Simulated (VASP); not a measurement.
These are PBEsol GGA, VASP's PBE PAW potentials (set 64) (plane waves; VASP 6.6.1) values and carry that method's errors.

The input files of a VASP run:

### INCAR
```
IDIPOL = 3
IBRION = 2   ! conjugate gradients
LWAVE = .TRUE.
NELMIN = 4
LREAL = Auto   ! projection in real space or not
EDIFF = 1E-5   ! SCF stop (eV)
EDIFFG = -0.03   ! ionic stop
LASPH = .TRUE.
LCHARG = .FALSE.
ALGO = Normal
GGA = PS
NSW = 50   ! most ionic steps
ISMEAR = 0   ! Gaussian
PREC = Normal
LDIPOL = .TRUE.
DIPOL = 0.5 0.5 0.5
SIGMA = 0.05
SYSTEM = SiC(110) slab
ENCUT = 450
NELM = 100
ISIF = 2   ! forces and stress, cell fixed
```

### KPOINTS
```
Automatic mesh
0
Gamma
4 4 1
0 0 0
```

File POSCAR:
```
SiC(110) slab
1.0
  5.0518812388   0.0000000000   0.0000000000
  0.0000000000   5.3295225591   0.0000000000
  0.0000000000   0.0000000000  24.2164019287
Si C
12 12
direct
  0.0000000000   0.9166670000   0.6588280000
  0.5000000000   0.5833330000   0.6588280000
  0.0000000000   0.4166670000   0.5952970000
  0.5000000000   0.0833330000   0.5952970000
  0.0000000000   0.9166670000   0.5317660000
  0.5000000000   0.5833330000   0.5317660000
  0.0000000000   0.4166670000   0.4682340000
  0.5000000000   0.0833330000   0.4682340000
  0.0000000000   0.9166670000   0.4047030000
  0.5000000000   0.5833330000   0.4047030000
  0.0000000000   0.4166670000   0.3411720000
  0.5000000000   0.0833330000   0.3411720000
  0.3750000000   0.9166670000   0.6588280000
  0.8750000000   0.5833330000   0.6588280000
  0.3750000000   0.4166670000   0.5952970000
  0.8750000000   0.0833330000   0.5952970000
  0.3750000000   0.9166670000   0.5317660000
  0.8750000000   0.5833330000   0.5317660000
  0.3750000000   0.4166670000   0.4682340000
  0.8750000000   0.0833330000   0.4682340000
  0.3750000000   0.9166670000   0.4047030000
  0.8750000000   0.5833330000   0.4047030000
  0.3750000000   0.4166670000   0.3411720000
  0.8750000000   0.0833330000   0.3411720000
```

POTCAR, in this order: Si C (PBE.64 set). Program: vasp_std.

Output

**OSZICAR**
```
...
DAV:   9    -0.181421474254E+03   -0.60452E-04   -0.59993E-06   852   0.102E-02    0.375E-03
DAV:  10    -0.181421569578E+03   -0.95324E-04   -0.19330E-05   901   0.117E-02    0.354E-03
DAV:  11    -0.181421623066E+03   -0.53488E-04   -0.64145E-06   892   0.766E-03    0.227E-03
DAV:  12    -0.181421655234E+03   -0.32167E-04   -0.45020E-06   866   0.466E-03    0.117E-03
DAV:  13    -0.181421668294E+03   -0.13061E-04   -0.18757E-06   815   0.352E-03    0.506E-04
DAV:  14    -0.181421673427E+03   -0.51321E-05   -0.11349E-06   831   0.225E-03
   6 F= -.18142167E+03 E0= -.18142167E+03  d E =-.103865E+00
       N       E                     dE             d eps       ncg     rms          rms(c)
DAV:   1    -0.181428801785E+03   -0.71335E-02   -0.62666E-01  1108   0.331E+00    0.241E-01
DAV:   2    -0.181429789021E+03   -0.98724E-03   -0.19546E-02  1420   0.535E-01    0.143E-01
DAV:   3    -0.181429394794E+03    0.39423E-03   -0.13455E-03  1460   0.157E-01    0.900E-02
DAV:   4    -0.181429300095E+03    0.94699E-04   -0.66623E-04  1324   0.964E-02    0.358E-02
DAV:   5    -0.181429288644E+03    0.11451E-04   -0.90346E-05  1380   0.395E-02    0.182E-02
DAV:   6    -0.181429287001E+03    0.16435E-05   -0.17950E-05   788   0.172E-02
   7 F= -.18142929E+03 E0= -.18142929E+03  d E =-.111479E+00
       N       E                     dE             d eps       ncg     rms          rms(c)
DAV:   1    -0.181471442195E+03   -0.42154E-01   -0.58460E+00  1108   0.104E+01    0.677E-01
DAV:   2    -0.181473864868E+03   -0.24227E-02   -0.10581E-01  1300   0.129E+00    0.309E-01
DAV:   3    -0.181471518914E+03    0.23460E-02   -0.89623E-03  1420   0.406E-01    0.172E-01
DAV:   4    -0.181471217446E+03    0.30147E-03   -0.42152E-03  1335   0.238E-01    0.800E-02
DAV:   5    -0.181471194923E+03    0.22523E-04   -0.53606E-04  1484   0.946E-02    0.483E-02
DAV:   6    -0.181471198353E+03   -0.34295E-05   -0.97691E-05  1274   0.367E-02
   8 F= -.18147120E+03 E0= -.18147120E+03  d E =-.419114E-01
       N       E                     dE             d eps       ncg     rms          rms(c)
DAV:   1    -0.181471862929E+03   -0.66801E-03   -0.12052E-01  1098   0.149E+00    0.102E-01
DAV:   2    -0.181471913822E+03   -0.50893E-04   -0.21735E-03  1316   0.185E-01    0.443E-02
DAV:   3    -0.181471864204E+03    0.49619E-04   -0.19265E-04  1404   0.592E-02    0.241E-02
DAV:   4    -0.181471862415E+03    0.17881E-05   -0.85395E-05  1250   0.336E-02
   9 F= -.18147186E+03 E0= -.18147186E+03  d E =-.425754E-01
       N       E                     dE             d eps       ncg     rms          rms(c)
DAV:   1    -0.181485716097E+03   -0.13852E-01   -0.12565E+00  1098   0.483E+00    0.295E-01
DAV:   2    -0.181487683377E+03   -0.19673E-02   -0.30740E-02  1436   0.644E-01    0.172E-01
DAV:   3    -0.181487173701E+03    0.50968E-03   -0.11194E-03  1428   0.157E-01    0.107E-01
DAV:   4    -0.181487016982E+03    0.15672E-03   -0.15592E-03  1306   0.141E-01    0.365E-02
DAV:   5    -0.181487005507E+03    0.11475E-04   -0.15554E-04  1332   0.544E-02    0.282E-02
DAV:   6    -0.181487007761E+03   -0.22542E-05   -0.63929E-05  1255   0.291E-02
  10 F= -.18148701E+03 E0= -.18148701E+03  d E =-.151453E-01
       N       E                     dE             d eps       ncg     rms          rms(c)
DAV:   1    -0.181490628934E+03   -0.36234E-02   -0.69200E-01  1098   0.358E+00    0.220E-01
DAV:   2    -0.181491742200E+03   -0.11133E-02   -0.17122E-02  1460   0.480E-01    0.128E-01
DAV:   3    -0.181491461482E+03    0.28072E-03   -0.59157E-04  1444   0.115E-01    0.801E-02
DAV:   4    -0.181491376454E+03    0.85028E-04   -0.87073E-04  1282   0.105E-01    0.270E-02
DAV:   5    -0.181491372001E+03    0.44533E-05   -0.86489E-05  1285   0.407E-02
  11 F= -.18149137E+03 E0= -.18149137E+03  d E =-.195096E-01
       N       E                     dE             d eps       ncg     rms          rms(c)
DAV:   1    -0.181497090630E+03   -0.57142E-02   -0.20428E+00  1098   0.614E+00    0.366E-01
DAV:   2    -0.181498143236E+03   -0.10526E-02   -0.35675E-02  1319   0.743E-01    0.172E-01
DAV:   3    -0.181497233567E+03    0.90967E-03   -0.21676E-03  1412   0.233E-01    0.928E-02
DAV:   4    -0.181497143177E+03    0.90390E-04   -0.17208E-03  1338   0.162E-01    0.376E-02
DAV:   5    -0.181497149835E+03   -0.66582E-05   -0.26223E-04  1338   0.665E-02    0.332E-02
DAV:   6    -0.181497158369E+03   -0.85343E-05   -0.70003E-05  1237   0.290E-02
  12 F= -.18149716E+03 E0= -.18149716E+03  d E =-.578637E-02
       N       E                     dE             d eps       ncg     rms          rms(c)
DAV:   1    -0.181497278628E+03   -0.12879E-03   -0.35481E-02  1103   0.812E-01    0.470E-02
DAV:   2    -0.181497293631E+03   -0.15004E-04   -0.58750E-04  1332   0.947E-02    0.216E-02
DAV:   3    -0.181497279538E+03    0.14093E-04   -0.36232E-05  1116   0.296E-02    0.116E-02
DAV:   4    -0.181497278367E+03    0.11705E-05   -0.25626E-05   764   0.211E-02
  13 F= -.18149728E+03 E0= -.18149728E+03  d E =-.590637E-02
       N       E                     dE             d eps       ncg     rms          rms(c)
DAV:   1    -0.181499416023E+03   -0.21365E-02   -0.67726E-01  1098   0.349E+00    0.203E-01
DAV:   2    -0.181500186682E+03   -0.77066E-03   -0.13629E-02  1452   0.421E-01    0.115E-01
DAV:   3    -0.181499911586E+03    0.27510E-03   -0.51331E-04  1391   0.107E-01    0.733E-02
DAV:   4    -0.181499859467E+03    0.52119E-04   -0.51079E-04  1285   0.812E-02    0.251E-02
DAV:   5    -0.181499860297E+03   -0.82940E-06   -0.49614E-05   996   0.318E-02
  14 F= -.18149986E+03 E0= -.18149986E+03  d E =-.258193E-02
       N       E                     dE             d eps       ncg     rms          rms(c)
DAV:   1    -0.181499863096E+03   -0.36289E-05   -0.26724E-05   828   0.218E-02    0.489E-03
DAV:   2    -0.181499863397E+03   -0.30069E-06   -0.37838E-06   684   0.857E-03    0.308E-03
DAV:   3    -0.181499863732E+03   -0.33447E-06   -0.12172E-06   688   0.486E-03    0.991E-04
DAV:   4    -0.181499863989E+03   -0.25769E-06   -0.37324E-07   624   0.260E-03
  15 F= -.18149986E+03 E0= -.18149986E+03  d E =-.258562E-02
       N       E                     dE             d eps       ncg     rms          rms(c)
DAV:   1    -0.181501073954E+03   -0.12102E-02   -0.48359E-01  1098   0.288E+00    0.180E-01
DAV:   2    -0.181501766471E+03   -0.69252E-03   -0.11403E-02  1468   0.382E-01    0.105E-01
DAV:   3    -0.181501590092E+03    0.17638E-03   -0.54626E-04  1351   0.994E-02    0.705E-02
DAV:   4    -0.181501551155E+03    0.38938E-04   -0.30823E-04  1308   0.615E-02    0.295E-02
DAV:   5    -0.181501548400E+03    0.27547E-05   -0.24304E-05   967   0.239E-02
  16 F= -.18150155E+03 E0= -.18150155E+03  d E =-.168441E-02
       N       E                     dE             d eps       ncg     rms          rms(c)
DAV:   1    -0.181501584173E+03   -0.33018E-04   -0.77837E-03  1098   0.364E-01    0.228E-02
DAV:   2    -0.181501591840E+03   -0.76667E-05   -0.18549E-04  1396   0.495E-02    0.141E-02
DAV:   3    -0.181501588244E+03    0.35951E-05   -0.80555E-06   670   0.132E-02    0.916E-03
DAV:   4    -0.181501587128E+03    0.11163E-05   -0.85329E-06   609   0.112E-02
  17 F= -.18150159E+03 E0= -.18150159E+03  d E =-.172314E-02
       N       E                     dE             d eps       ncg     rms          rms(c)
DAV:   1    -0.181502084701E+03   -0.49646E-03   -0.13966E-01  1098   0.155E+00    0.997E-02
DAV:   2    -0.181502141531E+03   -0.56830E-04   -0.24191E-03  1319   0.191E-01    0.453E-02
DAV:   3    -0.181502085091E+03    0.56440E-04   -0.15117E-04  1359   0.544E-02    0.283E-02
DAV:   4    -0.181502077928E+03    0.71625E-05   -0.68668E-05  1298   0.306E-02
  18 F= -.18150208E+03 E0= -.18150208E+03  d E =-.490800E-03
```

File OUTCAR:
```
------------------------ aborting loop because EDIFF is reached ----------------------------------------
  FORCE on cell =-STRESS in cart. coord.  units (eV):
  Direction    XX          YY          ZZ          XY          YZ          ZX
  --------------------------------------------------------------------------------------
  Total        4.1321754      5.3545784     -0.5633496      0.0000000      0.0000000      0.0000000
  in kB       10.1540261     13.1578463     -1.3843233      0.0000000      0.0000000      0.0000000
  external PRESSURE =       7.3091830 kB  Pullay stress =       0.0000000 kB
  volume of cell :      652.01
      direct lattice vectors                 reciprocal lattice vectors
     5.051881239  0.000000000  0.000000000     0.197946063  0.000000000  0.000000000
     0.000000000  5.329522559  0.000000000     0.000000000  0.187634068  0.000000000
     0.000000000  0.000000000 24.216401929     0.000000000  0.000000000  0.041294326
 POSITION                                       TOTAL-FORCE (eV/Angst)
 -----------------------------------------------------------------------------------
      0.08930      4.71232     15.73984        -0.000036      0.011738     -0.017614
      2.61524      3.28196     15.73984        -0.000036     -0.011738     -0.017614
      5.03830      2.21711     14.46335         0.002876     -0.008467     -0.003972
      2.51236      0.44765     14.46335         0.002876      0.008467     -0.003972
      0.00333      4.87984     12.87112         0.007542      0.020276     -0.007741
      2.52927      3.11444     12.87112         0.007542     -0.020276     -0.007741
      0.00333      2.21508     11.34528         0.007542      0.020276      0.007741
      2.52927      0.44968     11.34528         0.007542     -0.020276      0.007741
      5.03830      4.88187      9.75305         0.002876     -0.008467      0.003972
      2.51236      3.11241      9.75305         0.002876      0.008467      0.003972
      0.08930      2.04756      8.47656        -0.000036      0.011738      0.017614
      2.61524      0.61720      8.47656        -0.000036     -0.011738      0.017614
      1.82680      4.87348     15.92666        -0.008882     -0.013720      0.003563
      4.35274      3.12080     15.92666        -0.008882      0.013720      0.003563
      1.87564      2.20519     14.43096        -0.002054     -0.006397      0.014742
      4.40158      0.45957     14.43096        -0.002054      0.006397      0.014742
      1.90189      4.89390     12.87947         0.000554     -0.008291     -0.000946
      4.42783      3.10038     12.87947         0.000554      0.008291     -0.000946
      1.90189      2.22914     11.33693         0.000554     -0.008291      0.000946
      4.42783      0.43562     11.33693         0.000554      0.008291      0.000946
      1.87564      4.86996      9.78544        -0.002054     -0.006397     -0.014742
      4.40158      3.12433      9.78544        -0.002054      0.006397     -0.014742
      1.82680      2.20872      8.28974        -0.008882     -0.013720     -0.003563
      4.35274      0.45604      8.28974        -0.008882      0.013720     -0.003563
 -----------------------------------------------------------------------------------
    total drift:                               -0.051524      0.000000      0.000000
  FREE ENERGIE OF THE ION-ELECTRON SYSTEM (eV)
  ---------------------------------------------------
  free  energy   TOTEN  =      -181.5020779281 eV

  energy  without entropy=     -181.5020779281  energy(sigma->0) =     -181.50207793

 reached required accuracy - stopping structural energy minimisation
```
(Selected blocks of OUTCAR.)

### CONTCAR
```
SiC(110) slab
   1.00000000000000
     5.0518812388000001    0.0000000000000000    0.0000000000000000
     0.0000000000000000    5.3295225590999999    0.0000000000000000
     0.0000000000000000    0.0000000000000000   24.2164019287000016
  Si              C
    12    12
Direct
     0.0176757592199191    0.8841915601889548    0.6499662141439549
     0.5176757592199190    0.6158084398110452    0.6499662141439549
     0.9973116068491171    0.4160052501562650    0.5972542715768187
     0.4973116068491171    0.0839947498437350    0.5972542715768187
     0.0006583383648443    0.9156241490149349    0.5315041676541982
     0.5006583383648444    0.5843758509850651    0.5315041676541982
     0.0006583383648443    0.4156241490149346    0.4684958323458019
     0.5006583383648444    0.0843758509850654    0.4684958323458019
     0.9973116068491171    0.9160052501562653    0.4027457284231813
     0.4973116068491171    0.5839947498437347    0.4027457284231813
     0.0176757592199191    0.3841915601889552    0.3500337858560451
     0.5176757592199190    0.1158084398110448    0.3500337858560451
     0.3616076273921247    0.9144312055073573    0.6576807543743922
     0.8616076273921248    0.5855687944926427    0.6576807543743922
     0.3712759361911393    0.4137695436854678    0.5959168567862835
     0.8712759361911394    0.0862304563145323    0.5959168567862835
     0.3764707319828554    0.9182627595008001    0.5318489880181939
     0.8764707319828554    0.5817372404991999    0.5318489880181939
     0.3764707319828554    0.4182627595007999    0.4681510119818062
     0.8764707319828554    0.0817372404992000    0.4681510119818062
     0.3712759361911393    0.9137695436854677    0.4040831432137165
     0.8712759361911394    0.5862304563145323    0.4040831432137165
     0.3616076273921247    0.4144312055073574    0.3423192456256077
     0.8616076273921248    0.0855687944926427    0.3423192456256077
```

**OUTCAR**
```
 val. band max:       -0.3574939507   @ k =   0.0000   0.0000   0.0000

 cond. band min:       1.2769085776   @ k =   0.2500   0.5000   0.0000


 Fermi energy:        -0.0881902817

 k-point     1 :       0.0000    0.0000    0.0000
  band No.  band energies     occupation
      1     -15.8164      2.00000
      2     -15.0908      2.00000
      3     -13.6752      2.00000
      4     -12.4539      2.00000
      5     -12.2458      2.00000
      6     -12.0997      2.00000
      7     -11.7770      2.00000
      8     -11.6324      2.00000
      9     -11.3198      2.00000
     10     -11.1904      2.00000
     11     -10.7322      2.00000
     12     -10.6662      2.00000
     13      -9.0457      2.00000
     14      -8.4707      2.00000
     15      -7.9892      2.00000
     16      -7.5369      2.00000
     17      -7.2185      2.00000
     18      -6.9204      2.00000
     19      -6.6580      2.00000
     20      -6.5070      2.00000
     21      -6.4718      2.00000
     22      -6.4477      2.00000
     23      -5.7753      2.00000
     24      -5.5447      2.00000
     25      -5.5295      2.00000
     26      -5.3861      2.00000
     27      -5.0920      2.00000
     28      -4.5495      2.00000
     29      -4.5368      2.00000
     30      -4.4294      2.00000
     31      -3.9561      2.00000
     32      -3.7657      2.00000
     33      -3.7195      2.00000
     34      -3.5760      2.00000
     35      -3.5563      2.00000
     36      -3.4558      2.00000
     37      -2.9808      2.00000
     38      -2.3434      2.00000
     39      -2.1177      2.00000
     40      -2.0475      2.00000
     41      -1.8593      2.00000
     42      -1.6569      2.00000
     43      -1.2548      2.00000
     44      -1.0078      2.00000
     45      -0.8744      2.00000
     46      -0.8475      2.00000
     47      -0.6022      2.00000
     48      -0.3575      2.00000
     49       1.4622      0.00000
     50       1.6258      0.00000
     51       2.4251      0.00000
...
```

At this cut-off the stress carries a Pulay error, which pulls relaxed volumes low.

The cell is a thin slab with vacuum, built from SiC (wurtzite, the rare 2H polytype): (110) face.
